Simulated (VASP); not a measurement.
CdTe (zinc blende): the cohesive energy from VASP (plane waves, PAW) at several levels of theory. Atoms are spin-polarised in a large box without symmetry, with the spin fixed by Hund's rule, and may not be in the lowest state of each functional; no zero-point energy is added. Spin-orbit coupling is left out, which shifts such energies by up to tenths of an eV for the heavy elements here.

```json
[
 {"level": "LDA", "cohesive energy (eV/atom)": "2.78"},
 {"level": "PBE", "cohesive energy (eV/atom)": "2.04"},
 {"level": "PBEsol", "cohesive energy (eV/atom)": "2.38"},
 {"level": "r2SCAN", "cohesive energy (eV/atom)": "2.23"},
 {"level": "HSE06", "cohesive energy (eV/atom)": "2.12"}
]
```

The cell of the LDA run:

```
CdTe
1.0
    0.00000     3.21079     3.21079
    3.21079     0.00000     3.21079
    3.21079     3.21079     0.00000
Cd Te
1 1
Direct
  0.00000   0.00000   0.00000
  0.25000   0.25000   0.25000
```

Only levels that ran to the end are used. Left out are those held back, those with too coarse a band path, GW runs whose mesh misses a band edge, hybrids' fits of cells that aren't cubic and levels without matching references; a question may draw on a part of the rest.
